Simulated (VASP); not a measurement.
# Te3Pb4Se (P1) in VASP: single point with PBE

Aim: the single point of Te3Pb4Se with PBE.

Everything below comes from runs of VASP 6.6.1. Logs are shortened: lines on timing, memory, paths and dates and some standing lists are left out, and cuts for length are marked.

**1. The cell of the first run**

The typed cell holds 8 atoms: a = 6.740 Å, b = 7.238 Å, c = 8.186 Å, α = 119.43°, β = 117.67°, γ = 83.32°.

**2. Single point, PBE**

File INCAR:

```
PREC     = Accurate       # precision mode
ENCUT    = 520            # plane-wave cutoff, eV
EDIFF    = 1E-7           # SCF threshold, eV
ISMEAR   = 0              # smearing method
SIGMA    = 0.1            # smearing width, eV
LREAL    = F              # projectors in reciprocal space
LASPH    = T              # aspherical terms in the spheres
NELM     = 100            # most SCF steps
ALGO     = Normal         # electronic algorithm
ISIF     = 2              # what is computed and relaxed
LWAVE    = F              # write WAVECAR
LCHARG   = F              # write CHGCAR
GGA      = PE             # functional
NBANDS   = 50             # bands
```

File KPOINTS:

```
Automatic mesh
0
Gamma
  2 2 2
```

File POSCAR:

```
Te3Pb4Se
1.0
    6.7280813114      0.4042332567     -0.0025145665
    0.4090407732      7.2260516314     -0.0008672654
   -3.5766356262     -3.8258348397      6.2912958329
Te Pb Se
3 4 1
Direct
    0.2342898567      0.7069030998      0.5025315786
    0.7315776926      0.2035184325      0.4971152697
   -0.0173648879     -0.0366982797      0.0003912200
    0.5095774482      0.0629242807      0.0001987072
    0.7596247836      0.7747136947      0.4859813012
    0.0365421970      0.5347971483     -0.0000298751
    0.2728915729      0.2892987875      0.5131982576
    0.4728613370      0.4645428363      0.0006135411
```

Potentials or basis: VASP PAW PBE potentials, release 64 (Te, Pb_d, Se).

Started as:

```bash
> cat potpaw_PBE.64/Te/POTCAR potpaw_PBE.64/Pb_d/POTCAR potpaw_PBE.64/Se/POTCAR > POTCAR
> mpirun -np 1 vasp_std > vasp.out
```

OUTCAR:

```text
PREC = Accurate
   ENCUT = 520
   EDIFF = 1E-7
   ISMEAR = 0
   LREAL = F
   LASPH = T
   NELM = 100
   ISIF = 2
   GGA = PE

 ion  position               nearest neighbor table
   1  0.234  0.707  0.503-   7 3.04   5 3.13   4 3.23   6 3.24   5 3.70
   2  0.732  0.204  0.497-   5 3.05   7 3.13   4 3.23   6 3.24   7 3.70
   3  0.983  0.963  0.000-   6 3.08   4 3.19   7 3.28   5 3.29   4 3.71
   4  0.510  0.063  0.000-   8 2.89   3 3.19   1 3.23   2 3.23   3 3.71
   5  0.760  0.775  0.486-   2 3.05   8 3.11   1 3.13   3 3.29   1 3.70
   6  0.037  0.535  1.000-   8 2.92   3 3.08   2 3.24   1 3.24
   7  0.273  0.289  0.513-   1 3.04   8 3.13   2 3.13   3 3.28   2 3.70
   8  0.473  0.465  0.001-   4 2.89   6 2.92   5 3.11   7 3.13

  LATTYP: Found a triclinic cell.
 ALAT       =     8.1859475860
 B/A-ratio  =     1.5366868948
 C/A-ratio  =     0.8233884034
 COS(alpha) =     0.0017565079
 COS(beta)  =     0.4644535712
 COS(gamma) =     0.7699019698

  Lattice vectors:

 A1 = (  -3.5766356262,  -3.8258348397,   6.2912958329)
 A2 = (  -0.0161491678,  -0.0213847913,  12.5792098339)
 A3 = (  -6.7280813114,  -0.4042332567,   0.0025145665)

Analysis of symmetry for initial positions (statically):
=====================================================================
 Subroutine PRICEL returns:
 Original cell was already a primitive cell.

 Routine SETGRP: Setting up the symmetry group for a
 triclinic supercell.

 Subroutine GETGRP returns: Found  1 space group operations
 (whereof  1 operations were pure point group operations)
 out of a pool of  2 trial point group operations.

The static configuration has the point symmetry C_1 .

Analysis of symmetry for dynamics (positions and initial velocities):
=====================================================================
 Subroutine PRICEL returns:
 Original cell was already a primitive cell.

 Routine SETGRP: Setting up the symmetry group for a
 triclinic supercell.

 Subroutine GETGRP returns: Found  1 space group operations
 (whereof  1 operations were pure point group operations)
 out of a pool of  2 trial point group operations.

The dynamic configuration has the point symmetry C_1 .

 Subroutine INISYM returns: Found  1 space group operations
 (whereof  1 operations are pure point group operations),
[... 91 lines left out ...]
   EDIFF  = 0.1E-06   stopping-criterion for ELM
   LREAL  =      F    real-space projection
   EDIFFG = 0.1E-05   stopping-criterion for IOM
   NSW    =      0    number of steps for IOM
   IBRION =     -1    ionic relax: 0-MD 1-quasi-New 2-CG
   NFREE  =      0    steps in history (QN), initial steepest desc. (CG)
   ISIF   =      2    stress and relaxation
   ISYM   =      2    0-nonsym 1-usesym 2-fastsym
   POTIM  = 0.5000    time-step for ionic-motion
   TEBEG  =    0.0;   TEEND  =   0.0 temperature during run
   PSTRESS=    0.0 pullay stress
   NELECT =      80.0000    total number of electrons
   NUPDOWN=      -1.0000    fix difference up-down
   EMIN   =  10.00;   EMAX   =-10.00  energy-range for DOS
   EFERMI =   0.00;   METHOD = LEGACY
   ISMEAR =     0;   SIGMA  =   0.10  broadening in eV -4-tet -1-fermi 0-gaus
   EFERMI_NEDOS =   21; number of points for ismear=-14 and -15
   IALGO  =     38    algorithm
   IMIX   =      4    mixing-type and parameters
     AMIX     =   0.40;   BMIX     =  1.00
     AMIX_MAG =   1.60;   BMIX_MAG =  1.00
  volume/ion in A,a.u.               =      38.09       257.06
  Fermi-wavevector in a.u.,A,eV,Ry     =   1.048237  1.980881 14.950097  1.098801
  Thomas-Fermi vector in A             =   2.183150
   LORBIT       =      0    0 simple, 1 ext, 2 COOP (PROOUT), +10 PAW based schemes
   GGA     = PE    functional components
   LHFCALC =     F    Hartree Fock is set to
   AEXX    =    0.0000 exact exchange contribution
   IVDW    =     0    specifies the selected vdW correction
   LEPSILON=     F    determine dielectric tensor
   LRPA    =     F    only Hartree local field effects (RPA)
 non-spin polarized calculation
 Gauss-broadening in eV      SIGMA  =   0.10
  energy-cutoff  :      520.00
  volume of cell :      304.74
 maximum number of plane-waves:      8233
   NGX = 25   NGY = 27   NGZ = 31

 number of electron      80.0000000 magnetization

 Free energy of the ion-electron system (eV)
  ---------------------------------------------------
  ext. energy  EPLUGINS =         0.00000000
  ---------------------------------------------------
  free energy    TOTEN  =       -29.89162581 eV

  energy without entropy =      -29.89162581  energy(sigma->0) =      -29.89162581

 E-fermi :   4.4517     XC(G=0):  -8.5514

 val. band max:        4.0583525778   @ k =   0.0000   0.0000   0.0000
 cond. band min:       4.8463595260   @ k =   0.5000   0.5000   0.5000
 fundamental gap:      0.7880069482
 Fermi energy:         4.4517156820

 k-point     1 :       0.0000    0.0000    0.0000
  band No.  band energies     occupation
      1     -12.8129      2.00000
      2     -12.7981      2.00000
      3     -12.7872      2.00000
      4     -12.7760      2.00000
      5     -12.7729      2.00000
      6     -12.7609      2.00000
[... 413 lines left out ...]
     49       6.5954      0.00000
     50       7.0083      0.00000

------------------------ aborting loop because EDIFF is reached ----------------------------------------

  FORCE on cell =-STRESS in cart. coord.  units (eV):
  Direction    XX          YY          ZZ          XY          YZ          ZX
  --------------------------------------------------------------------------------------
  -------------------------------------------------------------------------------------
  Total        0.0483286      0.2122093     -0.1938347      0.1181511      0.0083390      0.0232925
  in kB        0.2540848      1.1156789     -1.0190752      0.6211728      0.0438417      0.1224591
  external PRESSURE =       0.1168962 kB  Pullay stress =       0.0000000 kB

 VOLUME and BASIS-vectors are now :
 -----------------------------------------------------------------------------
  energy-cutoff  :      520.00
  volume of cell :      304.74
      direct lattice vectors                 reciprocal lattice vectors
     6.728081311  0.404233257 -0.002514566     0.149167304 -0.008434262  0.079673412
     0.409040773  7.226051631 -0.000867265    -0.008313623  0.138868334  0.079721654
    -3.576635626 -3.825834840  6.291295833     0.000058475  0.000015772  0.158992600

 POSITION                                       TOTAL-FORCE (eV/Angst)
 -----------------------------------------------------------------------------------
      0.06810      3.28022      3.16037         0.003606      0.006791     -0.002804
      3.22736     -0.13552      3.12548         0.001447      0.007647      0.005184
      7.00388      7.35659     -0.00085         0.001540     -0.005121      0.002552
      3.45351      0.65992     -0.00009        -0.005004     -0.006696     -0.002310
      3.68953      4.04590      3.05487        -0.001111      0.014349     -0.002218
     -3.11192      0.05352      6.29055        -0.009528     -0.010001     -0.000623
      0.11885      0.23739      3.22774         0.004521     -0.000070      0.002387
      3.36927      3.54561      0.00227         0.004528     -0.006900     -0.002168
 -----------------------------------------------------------------------------------
    total drift:                                0.001048      0.000323     -0.000090

  FREE ENERGIE OF THE ION-ELECTRON SYSTEM (eV)
  ---------------------------------------------------
  free  energy   TOTEN  =       -29.8916258101 eV

  energy  without entropy=      -29.8916258074  energy(sigma->0) =      -29.89162581
```

OSZICAR:

```text
N       E                     dE             d eps       ncg     rms          rms(c)
DAV:   1     0.838776199774E+03    0.83878E+03   -0.34513E+04   800   0.154E+03
DAV:   2     0.740562587887E+02   -0.76472E+03   -0.73916E+03   832   0.414E+02
DAV:   3    -0.247823657857E+02   -0.98839E+02   -0.94813E+02  1034   0.175E+02
DAV:   4    -0.304796595232E+02   -0.56973E+01   -0.56442E+01   944   0.456E+01
DAV:   5    -0.307674745932E+02   -0.28782E+00   -0.28753E+00  1036   0.101E+01    0.620E+00
DAV:   6    -0.298787872213E+02    0.88869E+00   -0.14684E+00  1132   0.576E+00    0.396E+00
DAV:   7    -0.298847688484E+02   -0.59816E-02   -0.65625E-01  1060   0.260E+00    0.173E+00
DAV:   8    -0.298905105150E+02   -0.57417E-02   -0.54036E-02  1038   0.155E+00    0.563E-01
DAV:   9    -0.298911745679E+02   -0.66405E-03   -0.13118E-02   996   0.635E-01    0.175E-01
DAV:  10    -0.298914370799E+02   -0.26251E-03   -0.20751E-03   976   0.187E-01    0.109E-01
DAV:  11    -0.298916246959E+02   -0.18762E-03   -0.48403E-04  1008   0.121E-01    0.457E-02
DAV:  12    -0.298916246691E+02    0.26825E-07   -0.80129E-05  1022   0.360E-02    0.258E-02
DAV:  13    -0.298916263493E+02   -0.16802E-05   -0.12725E-05   936   0.136E-02    0.138E-02
DAV:  14    -0.298916258694E+02    0.47985E-06   -0.42364E-06   956   0.901E-03    0.350E-03
DAV:  15    -0.298916257875E+02    0.81903E-07   -0.13534E-06   744   0.413E-03    0.246E-03
DAV:  16    -0.298916258101E+02   -0.22580E-07   -0.95782E-08   584   0.187E-03
   1 F= -.29891626E+02 E0= -.29891626E+02  d E =-.271532E-08
```

stdout:

```text
POSCAR found type information on POSCAR TePbSe
 POSCAR found :  3 types and       8 ions
 scaLAPACK will be used
 LDA part: xc-table for (Slater+PW92), standard interpolation
 POSCAR, INCAR and KPOINTS ok, starting setup
 FFT: planning ... GRIDC
 FFT: planning ... GRID_SOFT
 FFT: planning ... GRID
 WAVECAR not read
 entering main loop
```

It took 1.9 min on 1 thread of Intel Xeon 6975P-C (Granite Rapids), shared host; peak memory 0.47 GiB.

What came out:

* Free energy: -29.8916 eV
* Pressure: 0.0 GPa
* Largest force: 0.015 eV/Å
* Band gap on the k mesh: 0.79 eV (least direct gap 1.23 eV)

Forces on the atoms (eV/Å):
```
Te   0.004  0.007 -0.003
Te   0.001  0.008  0.005
Te   0.002 -0.005  0.003
Pb  -0.005 -0.007 -0.002
Pb  -0.001  0.014 -0.002
Pb  -0.010 -0.010 -0.001
Pb   0.005  0.000  0.002
Se   0.005 -0.007 -0.002
```

Stress tensor (GPa, compression positive):
```
 0.03  0.06  0.01
 0.06  0.11  0.00
 0.01  0.00 -0.10
```

Levels at points of the mesh, in eV from the valence-band top:
| k point | band 36 | band 37 | band 38 | band 39 | band 40 | band 41 | band 42 | band 43 | band 44 | band 45 |
| --- | --- | --- | --- | --- | --- | --- | --- | --- | --- | --- |
| (0.00, 0.00, 0.00) | -1.62 | -1.29 | -1.18 | -0.29 | 0.00 | 1.83 | 2.04 | 2.07 | 2.63 | 3.09 |
| (0.50, 0.00, 0.00) | -1.41 | -1.06 | -0.90 | -0.73 | -0.55 | 1.61 | 1.65 | 1.85 | 1.92 | 2.51 |
| (0.00, 0.50, 0.00) | -1.79 | -1.35 | -1.13 | -0.95 | -0.83 | 1.60 | 1.68 | 1.72 | 1.95 | 3.03 |
| (0.50, 0.50, 0.00) | -1.26 | -0.99 | -0.95 | -0.81 | -0.70 | 1.31 | 1.38 | 1.60 | 1.63 | 1.85 |
| (0.00, 0.00, 0.50) | -2.04 | -1.89 | -1.82 | -0.58 | -0.43 | 1.96 | 2.19 | 2.49 | 2.61 | 2.63 |
| (0.50, 0.00, 0.50) | -1.41 | -1.05 | -0.89 | -0.73 | -0.56 | 1.60 | 1.64 | 1.86 | 1.92 | 2.51 |
| (0.00, 0.50, 0.50) | -1.79 | -1.36 | -1.14 | -0.94 | -0.82 | 1.60 | 1.67 | 1.73 | 1.95 | 3.03 |
| (0.50, 0.50, 0.50) | -1.45 | -0.81 | -0.71 | -0.52 | -0.44 | 0.79 | 0.81 | 1.36 | 1.47 | 1.71 |

Caveat: the k points lie up to 0.53 Å⁻¹ apart; spin-orbit coupling is left out, which moves the levels of the heavy elements. A k mesh can miss the band edges.
